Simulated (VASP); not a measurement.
# RbNaF2 (CuAu-ordered zincblende type (invented)) (P-4m2) in VASP: single point with LDA

Aim: the single point of RbNaF2 (CuAu-ordered zincblende type (invented)) with LDA.

Everything below comes from runs of VASP 6.6.1. Logs are shortened: lines on timing, memory, paths and dates and some standing lists are left out, and cuts for length are marked.

### 1 The cell of the first run

Symmetry: P-4m2, No. 115, tetragonal system. Conventional cell: a = 4.025 Å, b = 4.025 Å, c = 5.692 Å, α = 90.00°, β = 90.00°, γ = 90.00°. Na (site symmetry -4m2) has 4 F at 2.46 Å within 3.3 Å. Within 3.3 Å of Rb (site symmetry -4m2) lie 4 F at 2.46 Å. F (site symmetry 2mm) has 2 Na at 2.46 Å and 2 Rb at 2.46 Å within 3.3 Å.

### 2 Single point, LDA

Input file INCAR:

```
PREC     = Accurate       # precision mode
ENCUT    = 520            # plane-wave cutoff, eV
EDIFF    = 1E-6           # SCF threshold, eV
ISMEAR   = 0              # smearing method
SIGMA    = 0.1            # smearing width, eV
LREAL    = False          # projectors in reciprocal space
LASPH    = True           # aspherical terms in the spheres
NELM     = 100            # most SCF steps
ALGO     = Normal         # electronic algorithm
ISIF     = 2              # what is computed and relaxed
LWAVE    = False          # write WAVECAR
LCHARG   = False          # write CHGCAR
NBANDS   = 23             # bands
```

Input file KPOINTS:

```
regular mesh
0
Gamma
  4 4 4
```

Input file POSCAR:

```
RbNaF2
1.0
    4.0245100000      0.0000000000      0.0000000000
    0.0000000000      4.0245100000      0.0000000000
    0.0000000000      0.0000000000      5.6915200000
Na Rb F
1 1 2
Direct
    0.0000000000      0.0000000000      0.0000000000
    0.5000000000      0.5000000000      0.5000000000
    0.0000000000      0.5000000000      0.2500000000
    0.5000000000      0.0000000000      0.7500000000
```

Potentials or basis: VASP PAW LDA potentials, release 64 (Na_pv, Rb_sv, F).

Command:

```sh
$ cat potpaw_LDA.64/Na_pv/POTCAR potpaw_LDA.64/Rb_sv/POTCAR potpaw_LDA.64/F/POTCAR > POTCAR
$ mpirun -np 1 vasp_std > vasp.out
```

OUTCAR:

```text
PREC = Accurate
   ENCUT = 520
   EDIFF = 1E-6
   ISMEAR = 0
   LREAL = False
   LASPH = True
   NELM = 100
   ISIF = 2

 ion  position               nearest neighbor table
   1  0.000  0.000  0.000-   2 4.02   2 4.02   2 4.02   2 4.02   2 4.02   2 4.02   2 4.02   2 4.02

   2  0.500  0.500  0.500-   3 2.46   4 2.46   4 2.46   3 2.46   1 4.02   1 4.02   1 4.02   1 4.02
                             1 4.02   1 4.02   1 4.02   1 4.02
   3  0.000  0.500  0.250-   2 2.46   2 2.46
   4  0.500  0.000  0.750-   2 2.46   2 2.46

  LATTYP: Found a simple tetragonal cell.
 ALAT       =     4.0245100000
 C/A-ratio  =     1.4142144013

  Lattice vectors:

 A1 = (   4.0245100000,   0.0000000000,   0.0000000000)
 A2 = (   0.0000000000,   4.0245100000,   0.0000000000)
 A3 = (   0.0000000000,   0.0000000000,   5.6915200000)

Analysis of symmetry for initial positions (statically):
=====================================================================
 Subroutine PRICEL returns:
 Original cell was already a primitive cell.

 Routine SETGRP: Setting up the symmetry group for a
 simple tetragonal supercell.

 Subroutine GETGRP returns: Found  8 space group operations
 (whereof  8 operations were pure point group operations)
 out of a pool of 16 trial point group operations.

The static configuration has the point symmetry D_2d.

Analysis of symmetry for dynamics (positions and initial velocities):
=====================================================================
 Subroutine PRICEL returns:
 Original cell was already a primitive cell.

 Routine SETGRP: Setting up the symmetry group for a
 simple tetragonal supercell.

 Subroutine GETGRP returns: Found  8 space group operations
 (whereof  8 operations were pure point group operations)
 out of a pool of 16 trial point group operations.

The dynamic configuration has the point symmetry D_2d.

 Subroutine INISYM returns: Found  8 space group operations
 (whereof  8 operations are pure point group operations),
 and found     1 'primitive' translations

----------------------------------------------------------------------------------------

                                     Primitive cell

  volume of cell :      92.1837

  direct lattice vectors                    reciprocal lattice vectors
     4.024510000  0.000000000  0.000000000     0.248477454  0.000000000  0.000000000
     0.000000000  4.024510000  0.000000000     0.000000000  0.248477454  0.000000000
     0.000000000  0.000000000  5.691520000     0.000000000  0.000000000  0.175699989

  length of vectors
     4.024510000  4.024510000  5.691520000     0.248477454  0.248477454  0.175699989

  position of ions in fractional coordinates (direct lattice)
     0.000000000  0.000000000  0.000000000
     0.500000000  0.500000000  0.500000000
     0.000000000  0.500000000  0.250000000
     0.500000000  0.000000000  0.750000000

  ion indices of the primitive-cell ions
   primitive index   ion index
                 1           1
                 2           2
                 3           3
                 4           4

----------------------------------------------------------------------------------------

 KPOINTS: regular mesh

Automatic generation of k-mesh.
 Grid dimensions read from file:
 generate k-points for:    4    4    4

 Generating k-lattice:

  Cartesian coordinates                     Fractional coordinates (reciprocal lattice)
     0.062119364  0.000000000  0.000000000     0.250000000  0.000000000  0.000000000
     0.000000000  0.062119364  0.000000000     0.000000000  0.250000000  0.000000000
     0.000000000  0.000000000  0.043924997     0.000000000  0.000000000  0.250000000

  Length of vectors
     0.062119364  0.062119364  0.043924997

  Shift w.r.t. Gamma in fractional coordinates (k-lattice)
     0.000000000  0.000000000  0.000000000

 Subroutine IBZKPT returns following result:
 ===========================================

 Found     18 irreducible k-points:

 Following reciprocal coordinates:
            Coordinates               Weight
  0.000000  0.000000  0.000000      1.000000
  0.250000  0.000000  0.000000      4.000000
  0.500000  0.000000  0.000000      2.000000
  0.250000  0.250000  0.000000      4.000000
  0.500000  0.250000  0.000000      4.000000
  0.500000  0.500000  0.000000      1.000000
[... 10 lines left out ...]
  0.500000  0.250000  0.500000      4.000000
  0.500000  0.500000  0.500000      1.000000
   k-points           NKPTS =     18   k-points in BZ     NKDIM =     18   number of bands    NBANDS=     23
   number of dos      NEDOS =    301   number of ions     NIONS =      4
   total plane-waves  NPLWV =  37800
   dimension x,y,z NGX =    30 NGY =   30 NGZ =   42
   dimension x,y,z NGXF=    60 NGYF=   60 NGZF=   84
   ions per type =               1   1   2
   NGX,Y,Z   is equivalent  to a cutoff of  12.39, 12.39, 12.27 a.u.
   NGXF,Y,Z  is equivalent  to a cutoff of  24.79, 24.79, 24.54 a.u.
 SYSTEM =  unknown system
   PREC   = accura    normal or accurate (medium, high low for compatibility)
   ISTART =      0    job   : 0-new  1-cont  2-samecut
   ICHARG =      2    charge: 1-file 2-atom 10-const
   ISPIN  =      1    spin polarized calculation?
   LNONCOLLINEAR =      F non collinear calculations
   LSORBIT =      F    spin-orbit coupling
   LASPH  =      T    aspherical Exc in radial PAW
   ENCUT  =  520.0 eV  38.22 Ry    6.18 a.u.   7.48  7.48 10.58*2*pi/ulx,y,z
   NELM   =    100;   NELMIN=  2; NELMDL= -5     # of ELM steps
   EDIFF  = 0.1E-05   stopping-criterion for ELM
   LREAL  =      F    real-space projection
   EDIFFG = 0.1E-04   stopping-criterion for IOM
   NSW    =      0    number of steps for IOM
   IBRION =     -1    ionic relax: 0-MD 1-quasi-New 2-CG
   NFREE  =      0    steps in history (QN), initial steepest desc. (CG)
   ISIF   =      2    stress and relaxation
   ISYM   =      2    0-nonsym 1-usesym 2-fastsym
   POTIM  = 0.5000    time-step for ionic-motion
   TEBEG  =    0.0;   TEEND  =   0.0 temperature during run
   PSTRESS=    0.0 pullay stress
   NELECT =      30.0000    total number of electrons
   NUPDOWN=      -1.0000    fix difference up-down
   EMIN   =  10.00;   EMAX   =-10.00  energy-range for DOS
   EFERMI =   0.00;   METHOD = LEGACY
   ISMEAR =     0;   SIGMA  =   0.10  broadening in eV -4-tet -1-fermi 0-gaus
   EFERMI_NEDOS =   21; number of points for ismear=-14 and -15
   IALGO  =     38    algorithm
   IMIX   =      4    mixing-type and parameters
     AMIX     =   0.40;   BMIX     =  1.00
     AMIX_MAG =   1.60;   BMIX_MAG =  1.00
  volume/ion in A,a.u.               =      23.05       155.52
  Fermi-wavevector in a.u.,A,eV,Ry     =   1.126066  2.127956 17.252521  1.268024
  Thomas-Fermi vector in A             =   2.262746
   LORBIT       =      0    0 simple, 1 ext, 2 COOP (PROOUT), +10 PAW based schemes
   GGA     = CA    functional components
   LHFCALC =     F    Hartree Fock is set to
   AEXX    =    0.0000 exact exchange contribution
   IVDW    =     0    specifies the selected vdW correction
   LEPSILON=     F    determine dielectric tensor
   LRPA    =     F    only Hartree local field effects (RPA)
 non-spin polarized calculation
 Gauss-broadening in eV      SIGMA  =   0.10
  energy-cutoff  :      520.00
  volume of cell :       92.18
 maximum number of plane-waves:      2497
 NGX is ok and might be reduce to    30
   NGX = 15   NGY = 15   NGZ = 21

 number of electron      29.9999954 magnetization

 Free energy of the ion-electron system (eV)
  ---------------------------------------------------
  ext. energy  EPLUGINS =         0.00000000
  ---------------------------------------------------
  free energy    TOTEN  =       -17.02556211 eV

  energy without entropy =      -17.02556211  energy(sigma->0) =      -17.02556211

 E-fermi :  -2.8887     XC(G=0):  -7.7872

 val. band max:       -3.3641678860   @ k =   0.5000   0.5000   0.0000
 cond. band min:       0.8884154561   @ k =   0.0000   0.0000   0.0000
 fundamental gap:      4.2525833421
 Fermi energy:        -2.8886540040

 k-point     1 :       0.0000    0.0000    0.0000
  band No.  band energies     occupation
      1     -25.8589      2.00000
      2     -24.0753      2.00000
      3     -24.0360      2.00000
      4     -24.0360      2.00000
      5     -22.1009      2.00000
      6     -21.9151      2.00000
[... 15 lines left out ...]
     22       9.4999      0.00000
     23       9.7131      0.00000

 k-point     2 :       0.2500    0.0000    0.0000
  band No.  band energies     occupation
      1     -25.8157      2.00000
      2     -24.0729      2.00000
      3     -24.0480      2.00000
      4     -24.0356      2.00000
      5     -22.1069      2.00000
      6     -21.9563      2.00000
[... 15 lines left out ...]
     22       9.3850      0.00000
     23       9.7958      0.00000

 k-point     3 :       0.5000    0.0000    0.0000
  band No.  band energies     occupation
      1     -25.7711      2.00000
      2     -24.0693      2.00000
      3     -24.0608      2.00000
      4     -24.0353      2.00000
      5     -22.1303      2.00000
      6     -21.9821      2.00000
[... 15 lines left out ...]
     22       9.2484      0.00000
     23       9.7548      0.00000
[... 339 lines left out ...]
 k-point    17 :       0.5000    0.2500    0.5000
  band No.  band energies     occupation
      1     -25.7251      2.00000
      2     -24.0713      2.00000
      3     -24.0638      2.00000
      4     -24.0438      2.00000
      5     -22.1157      2.00000
      6     -22.0413      2.00000
[... 15 lines left out ...]
     22       8.3138      0.00000
     23       9.6560      0.00000

 k-point    18 :       0.5000    0.5000    0.5000
  band No.  band energies     occupation
      1     -25.6790      2.00000
      2     -24.0719      2.00000
      3     -24.0719      2.00000
      4     -24.0465      2.00000
      5     -22.1019      2.00000
      6     -22.1019      2.00000
[... 15 lines left out ...]
     22       9.3688      0.00000
     23       9.3688      0.00000

------------------------ aborting loop because EDIFF is reached ----------------------------------------

  FORCE on cell =-STRESS in cart. coord.  units (eV):
  Direction    XX          YY          ZZ          XY          YZ          ZX
  --------------------------------------------------------------------------------------
  -------------------------------------------------------------------------------------
  Total       -0.2445779     -0.2445779     -0.2159055      0.0000000      0.0000000      0.0000000
  in kB       -4.2508276     -4.2508276     -3.7524947      0.0000000      0.0000000      0.0000000
  external PRESSURE =      -4.0847166 kB  Pullay stress =       0.0000000 kB

 VOLUME and BASIS-vectors are now :
 -----------------------------------------------------------------------------
  energy-cutoff  :      520.00
  volume of cell :       92.18
      direct lattice vectors                 reciprocal lattice vectors
     4.024510000  0.000000000  0.000000000     0.248477454  0.000000000  0.000000000
     0.000000000  4.024510000  0.000000000     0.000000000  0.248477454  0.000000000
     0.000000000  0.000000000  5.691520000     0.000000000  0.000000000  0.175699989

 POSITION                                       TOTAL-FORCE (eV/Angst)
 -----------------------------------------------------------------------------------
      0.00000      0.00000      0.00000         0.000000      0.000000      0.000000
      2.01226      2.01226      2.84576        -0.000000     -0.000000      0.000000
      0.00000      2.01226      1.42288        -0.000000      0.000000     -1.246217
      2.01226      0.00000      4.26864         0.000000      0.000000      1.246217
 -----------------------------------------------------------------------------------
    total drift:                                0.000000     -0.000000      0.000000

  FREE ENERGIE OF THE ION-ELECTRON SYSTEM (eV)
  ---------------------------------------------------
  free  energy   TOTEN  =       -17.0255621125 eV

  energy  without entropy=      -17.0255621125  energy(sigma->0) =      -17.02556211
```

It took 19 s on 1 thread of Intel Xeon 6975P-C (Granite Rapids), shared host; peak memory 0.17 GiB.

Results:

```yaml
Free_energy: -17.0256 eV
Pressure: -0.4 GPa
Largest_force: 1.246 eV/Å
Band_gap_on_the_k_mesh: 4.25 eV, indirect (least direct gap 4.60 eV)
```

Forces on the atoms (eV/Å):
```
Na   0.000  0.000  0.000
Rb   0.000  0.000  0.000
F    0.000  0.000 -1.246
F    0.000  0.000  1.246
```

Caveat: forces of over 1 eV/Å act on the atoms, so gaps and moduli don't describe the material at rest. A k mesh can miss the band edges.
